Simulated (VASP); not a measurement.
Method: HSE06 screened hybrid, VASP's PBE PAW potentials (set 64) (plane waves; VASP).

A VASP calculation is set up with these files.

**POSCAR**
```
Mo atom
1
   12.0000000000     0.0000000000     0.0000000000
    0.0000000000    12.5000000000     0.0000000000
    0.0000000000     0.0000000000    13.0000000000
Mo
1
Direct
  0.0000000000   0.0000000000   0.0000000000
```

**INCAR**
```
# general
SYSTEM   = Mo atom
PREC     = Normal
ENCUT    = 520
LREAL    = .FALSE.
LASPH    = .TRUE.
ISYM     = 0

# electronic loop
EDIFF    = 1E-6
NELM     = 200
ALGO     = All
LMAXMIX  = 4

# smearing
ISMEAR   = 0
SIGMA    = 0.01

# functional
GGA      = PE
LHFCALC  = .TRUE.
AEXX     = 0.25
HFSCREEN = 0.2
PRECFOCK = Fast

# spin
ISPIN    = 2
MAGMOM   = 6
NUPDOWN  = 6

# output
LWAVE    = .FALSE.
LCHARG   = .FALSE.
LORBIT   = 10
```

### KPOINTS
```
Automatic mesh
0
Gamma
1 1 1
```

POTCAR, in this order: Mo_sv (PBE.64 set). Program: vasp_gam. Read from the step before: WAVECAR.

The run wrote:

### OSZICAR
```
       N       E                     dE             d eps       ncg     rms           ort
SDA:   1    -0.767148946335E+01   -0.76715E+01    0.00000E+00    14   0.768E-01   0.000E+00
CGA:   2    -0.768674750093E+01   -0.15258E-01   -0.15259E-01    14   0.531E-01   0.323E-03
CGA:   3    -0.769234056106E+01   -0.55931E-02   -0.56061E-02    14   0.156E-01  -0.758E-04
CGA:   4    -0.769381620147E+01   -0.14756E-02   -0.14772E-02    14   0.524E-02   0.781E-05
CGA:   5    -0.769464451909E+01   -0.82832E-03   -0.82861E-03    14   0.241E-02   0.135E-04
CGA:   6    -0.769497373563E+01   -0.32922E-03   -0.32902E-03    14   0.984E-03  -0.723E-05
CGA:   7    -0.769512033102E+01   -0.14660E-03   -0.14649E-03    14   0.478E-03  -0.577E-05
CGA:   8    -0.769519684238E+01   -0.76511E-04   -0.76516E-04    14   0.234E-03  -0.231E-06
CGA:   9    -0.769523073785E+01   -0.33895E-04   -0.33916E-04    14   0.863E-04   0.519E-06
CGA:  10    -0.769524328846E+01   -0.12551E-04   -0.12588E-04    14   0.319E-04   0.156E-05
CGA:  11    -0.769524820459E+01   -0.49161E-05   -0.49385E-05    14   0.141E-04   0.155E-05
CGA:  12    -0.769525043810E+01   -0.22335E-05   -0.22417E-05    14   0.613E-05   0.611E-06
CGA:  13    -0.769525141289E+01   -0.97478E-06   -0.97708E-06    14   0.295E-05   0.178E-06
   1 F= -.76952514E+01 E0= -.76952514E+01  d E =-.646638E-38  mag=     6.0000
```

### OUTCAR
```
------------------------ aborting loop because EDIFF is reached ----------------------------------------
  volume of cell :     1950.00
      direct lattice vectors                 reciprocal lattice vectors
    12.000000000  0.000000000  0.000000000     0.083333333  0.000000000  0.000000000
     0.000000000 12.500000000  0.000000000     0.000000000  0.080000000  0.000000000
     0.000000000  0.000000000 13.000000000     0.000000000  0.000000000  0.076923077
 POSITION                                       TOTAL-FORCE (eV/Angst)
 -----------------------------------------------------------------------------------
      0.00000      0.00000      0.00000        -0.000002     -0.000000     -0.000000
 -----------------------------------------------------------------------------------
    total drift:                               -0.000002     -0.000000     -0.000000
  FREE ENERGIE OF THE ION-ELECTRON SYSTEM (eV)
  ---------------------------------------------------
  free  energy   TOTEN  =        -7.6952514129 eV

  energy  without entropy=       -7.6952514129  energy(sigma->0) =       -7.69525141

  exchange ACFDT corr.  =         0.00000000  see jH, gK, PRB 81, 115126

 total charge

# of ion       s       p       d       tot
------------------------------------------
    1        2.264   5.943   4.062  12.270

 magnetization (x)

# of ion       s       p       d       tot
------------------------------------------
    1        0.267   0.015   4.062   4.344
```
(Selected blocks of OUTCAR.)

The atom is in its high-spin 4d⁵5s¹ state (septet), the ground state of Mo.

The cell is a free atom in a box.
